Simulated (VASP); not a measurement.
OSZICAR of a VASP run on MgB$_{31}$N$_{32}$:

File OSZICAR:
```
...
RMM:   8    -0.535623810016E+03   -0.14095E-02   -0.12569E-02   325   0.226E-01    0.144E-01
RMM:   9    -0.535623260404E+03    0.54961E-03   -0.41154E-03   322   0.127E-01    0.107E-01
RMM:  10    -0.535623286902E+03   -0.26498E-04   -0.54499E-04   325   0.473E-02    0.162E-02
RMM:  11    -0.535623293255E+03   -0.63532E-05   -0.94312E-05   257   0.174E-02
   3 F= -.53562329E+03 E0= -.53562329E+03  d E =-.735089E+01
       N       E                     dE             d eps       ncg     rms          rms(c)
DAV:   1    -0.535640131443E+03   -0.16845E-01   -0.17413E+00   387   0.315E+00    0.220E-01
RMM:   2    -0.535640230385E+03   -0.98942E-04   -0.18737E-02   322   0.337E-01    0.138E-01
RMM:   3    -0.535639711411E+03    0.51897E-03   -0.35117E-03   322   0.137E-01    0.429E-02
RMM:   4    -0.535639744436E+03   -0.33025E-04   -0.55324E-04   323   0.528E-02    0.208E-02
RMM:   5    -0.535639753094E+03   -0.86575E-05   -0.93969E-05   247   0.195E-02
   4 F= -.53563975E+03 E0= -.53563975E+03  d E =-.736735E+01
       N       E                     dE             d eps       ncg     rms          rms(c)
DAV:   1    -0.535588405787E+03    0.51339E-01   -0.28321E+02   332   0.476E+01    0.404E+00
RMM:   2    -0.535870689601E+03   -0.28228E+00   -0.55029E+00   322   0.649E+00    0.197E+00
RMM:   3    -0.535850804470E+03    0.19885E-01   -0.74510E-01   322   0.229E+00    0.128E+00
RMM:   4    -0.535844504481E+03    0.63000E-02   -0.15114E-01   323   0.922E-01    0.522E-01
RMM:   5    -0.535846303494E+03   -0.17990E-02   -0.30013E-02   328   0.397E-01    0.181E-01
RMM:   6    -0.535846546902E+03   -0.24341E-03   -0.47447E-03   323   0.162E-01    0.499E-02
RMM:   7    -0.535846643381E+03   -0.96479E-04   -0.11548E-03   342   0.701E-02    0.386E-02
RMM:   8    -0.535846651472E+03   -0.80901E-05   -0.21642E-04   321   0.331E-02    0.135E-02
RMM:   9    -0.535846648864E+03    0.26075E-05   -0.41347E-05   231   0.153E-02
   5 F= -.53584665E+03 E0= -.53584665E+03  d E =-.206896E+00
       N       E                     dE             d eps       ncg     rms          rms(c)
DAV:   1    -0.536301337351E+03   -0.45469E+00   -0.60451E+01   324   0.218E+01    0.184E+00
RMM:   2    -0.536353592490E+03   -0.52255E-01   -0.11011E+00   322   0.291E+00    0.895E-01
RMM:   3    -0.536349735553E+03    0.38569E-02   -0.15564E-01   322   0.103E+00    0.546E-01
RMM:   4    -0.536348996490E+03    0.73906E-03   -0.31219E-02   324   0.418E-01    0.214E-01
RMM:   5    -0.536349323585E+03   -0.32709E-03   -0.54276E-03   327   0.174E-01    0.647E-02
RMM:   6    -0.536349382809E+03   -0.59224E-04   -0.94662E-04   326   0.702E-02    0.181E-02
RMM:   7    -0.536349397311E+03   -0.14501E-04   -0.18515E-04   310   0.295E-02    0.123E-02
RMM:   8    -0.536349399245E+03   -0.19347E-05   -0.42677E-05   233   0.142E-02
   6 F= -.53634940E+03 E0= -.53634940E+03  d E =-.709646E+00
       N       E                     dE             d eps       ncg     rms          rms(c)
DAV:   1    -0.536428434989E+03   -0.79038E-01   -0.25611E+01   340   0.144E+01    0.110E+00
RMM:   2    -0.536452016685E+03   -0.23582E-01   -0.44095E-01   322   0.186E+00    0.564E-01
RMM:   3    -0.536450373622E+03    0.16431E-02   -0.58728E-02   322   0.656E-01    0.299E-01
RMM:   4    -0.536450372389E+03    0.12339E-05   -0.11729E-02   323   0.259E-01    0.111E-01
RMM:   5    -0.536450510176E+03   -0.13779E-03   -0.17367E-03   330   0.102E-01    0.483E-02
RMM:   6    -0.536450529672E+03   -0.19496E-04   -0.32003E-04   323   0.425E-02    0.978E-03
RMM:   7    -0.536450534530E+03   -0.48580E-05   -0.68624E-05   256   0.182E-02
   7 F= -.53645053E+03 E0= -.53645053E+03  d E =-.101135E+00
       N       E                     dE             d eps       ncg     rms          rms(c)
DAV:   1    -0.536463636225E+03   -0.13107E-01   -0.17754E+00   356   0.379E+00    0.285E-01
RMM:   2    -0.536465220257E+03   -0.15840E-02   -0.30231E-02   322   0.485E-01    0.148E-01
RMM:   3    -0.536465104003E+03    0.11625E-03   -0.40766E-03   322   0.172E-01    0.768E-02
RMM:   4    -0.536465105516E+03   -0.15126E-05   -0.79574E-04   323   0.673E-02    0.283E-02
RMM:   5    -0.536465113926E+03   -0.84105E-05   -0.11520E-04   294   0.264E-02    0.121E-02
RMM:   6    -0.536465115211E+03   -0.12850E-05   -0.23020E-05   216   0.109E-02
   8 F= -.53646512E+03 E0= -.53646512E+03  d E =-.115716E+00
       N       E                     dE             d eps       ncg     rms          rms(c)
DAV:   1    -0.536478531273E+03   -0.13417E-01   -0.61523E+00   340   0.702E+00    0.535E-01
RMM:   2    -0.536483184710E+03   -0.46534E-02   -0.11079E-01   322   0.925E-01    0.281E-01
RMM:   3    -0.536482812780E+03    0.37193E-03   -0.16915E-02   322   0.338E-01    0.153E-01
RMM:   4    -0.536482859904E+03   -0.47124E-04   -0.30782E-03   326   0.130E-01    0.656E-02
RMM:   5    -0.536482886302E+03   -0.26398E-04   -0.47248E-04   327   0.533E-02    0.178E-02
RMM:   6    -0.536482893819E+03   -0.75170E-05   -0.96257E-05   273   0.214E-02
   9 F= -.53648289E+03 E0= -.53648289E+03  d E =-.177786E-01
       N       E                     dE             d eps       ncg     rms          rms(c)
DAV:   1    -0.536486616414E+03   -0.37301E-02   -0.56383E-01   356   0.212E+00    0.161E-01
RMM:   2    -0.536487021156E+03   -0.40474E-03   -0.10107E-02   322   0.279E-01    0.847E-02
RMM:   3    -0.536486985348E+03    0.35808E-04   -0.15590E-03   322   0.102E-01    0.461E-02
RMM:   4    -0.536486990240E+03   -0.48923E-05   -0.28648E-04   327   0.394E-02    0.199E-02
RMM:   5    -0.536486992623E+03   -0.23836E-05   -0.43506E-05   240   0.162E-02
  10 F= -.53648699E+03 E0= -.53648699E+03  d E =-.218774E-01
       N       E                     dE             d eps       ncg     rms          rms(c)
DAV:   1    -0.536490988902E+03   -0.39987E-02   -0.96773E-01   340   0.278E+00    0.193E-01
RMM:   2    -0.536491887805E+03   -0.89890E-03   -0.15018E-02   322   0.342E-01    0.103E-01
RMM:   3    -0.536491860350E+03    0.27455E-04   -0.21992E-03   323   0.122E-01    0.544E-02
RMM:   4    -0.536491868311E+03   -0.79610E-05   -0.52933E-04   330   0.490E-02    0.193E-02
RMM:   5    -0.536491873237E+03   -0.49259E-05   -0.65358E-05   256   0.187E-02
  11 F= -.53649187E+03 E0= -.53649187E+03  d E =-.488061E-02
       N       E                     dE             d eps       ncg     rms          rms(c)
DAV:   1    -0.536491876596E+03   -0.82843E-05   -0.26770E-04   332   0.458E-02    0.427E-03
RMM:   2    -0.536491877257E+03   -0.66099E-06   -0.79735E-06   190   0.793E-03    0.228E-03
RMM:   3    -0.536491877341E+03   -0.84692E-07   -0.95938E-07   133   0.274E-03    0.133E-03
RMM:   4    -0.536491877356E+03   -0.15021E-07   -0.14916E-07    78   0.172E-03
  12 F= -.53649188E+03 E0= -.53649188E+03  d E =-.488473E-02
       N       E                     dE             d eps       ncg     rms          rms(c)
DAV:   1    -0.536493800080E+03   -0.19227E-02   -0.42800E-01   340   0.184E+00    0.120E-01
RMM:   2    -0.536494100076E+03   -0.30000E-03   -0.58609E-03   322   0.212E-01    0.654E-02
RMM:   3    -0.536494094038E+03    0.60382E-05   -0.10049E-03   322   0.795E-02    0.314E-02
RMM:   4    -0.536494109989E+03   -0.15951E-04   -0.24237E-04   329   0.310E-02    0.146E-02
RMM:   5    -0.536494111239E+03   -0.12498E-05   -0.24755E-05   220   0.122E-02
  13 F= -.53649411E+03 E0= -.53649411E+03  d E =-.223388E-02
       N       E                     dE             d eps       ncg     rms          rms(c)
DAV:   1    -0.536494146382E+03   -0.36393E-04   -0.86682E-03   380   0.262E-01    0.176E-02
RMM:   2    -0.536494153377E+03   -0.69950E-05   -0.12577E-04   319   0.311E-02    0.940E-03
RMM:   3    -0.536494153749E+03   -0.37227E-06   -0.22774E-05   210   0.118E-02    0.475E-03
RMM:   4    -0.536494154038E+03   -0.28875E-06   -0.40714E-06   191   0.438E-03
  14 F= -.53649415E+03 E0= -.53649415E+03  d E =-.227668E-02
       N       E                     dE             d eps       ncg     rms          rms(c)
DAV:   1    -0.536494719854E+03   -0.56611E-03   -0.26827E-01   324   0.143E+00    0.938E-02
RMM:   2    -0.536494919093E+03   -0.19924E-03   -0.36410E-03   322   0.166E-01    0.514E-02
RMM:   3    -0.536494909483E+03    0.96097E-05   -0.56817E-04   322   0.612E-02    0.245E-02
RMM:   4    -0.536494916579E+03   -0.70963E-05   -0.14313E-04   313   0.243E-02    0.101E-02
RMM:   5    -0.536494917536E+03   -0.95626E-06   -0.14667E-05   200   0.917E-03
  15 F= -.53649492E+03 E0= -.53649492E+03  d E =-.763498E-03
       N       E                     dE             d eps       ncg     rms          rms(c)
DAV:   1    -0.536494936297E+03   -0.19718E-04   -0.66699E-03   372   0.226E-01    0.146E-02
RMM:   2    -0.536494940700E+03   -0.44022E-05   -0.86334E-05   299   0.256E-02    0.817E-03
RMM:   3    -0.536494940186E+03    0.51352E-06   -0.12789E-05   191   0.929E-03    0.389E-03
RMM:   4    -0.536494940228E+03   -0.41564E-07   -0.23126E-06   184   0.335E-03
  16 F= -.53649494E+03 E0= -.53649494E+03  d E =-.786190E-03
       N       E                     dE             d eps       ncg     rms          rms(c)
DAV:   1    -0.536495108053E+03   -0.16787E-03   -0.35579E-02   322   0.532E-01    0.385E-02
RMM:   2    -0.536495141022E+03   -0.32970E-04   -0.56833E-04   322   0.659E-02    0.201E-02
RMM:   3    -0.536495141915E+03   -0.89227E-06   -0.85482E-05   293   0.234E-02    0.115E-02
RMM:   4    -0.536495142006E+03   -0.91630E-07   -0.15649E-05   202   0.907E-03
  17 F= -.53649514E+03 E0= -.53649514E+03  d E =-.201779E-03
```

Which electronic solver shows in the log?

Each ionic step opens with blocked Davidson (DAV) and goes on with RMM-DIIS (RMM). The INCAR had ALGO = Fast.

Can the final energy be trusted as converged?

The run converged. It stopped with EDIFF = 1E-5, NELM = 100, NSW = 60 and EDIFFG = -0.03 after 17 ionic steps (PBE GGA, plane waves, VASP's PBE PAW potentials (set 64)).  The cell is charged, with a uniform compensating background. The supercell is sampled at Γ alone, which is coarse: total energies, pressure and levels can be off, energies of defects by several tenths of an eV.

The cell is a supercell with a defect, built from BN (zinc blende): Mg_B, charge -1. The run is not spin-polarised, so no state with unpaired spins was tried.
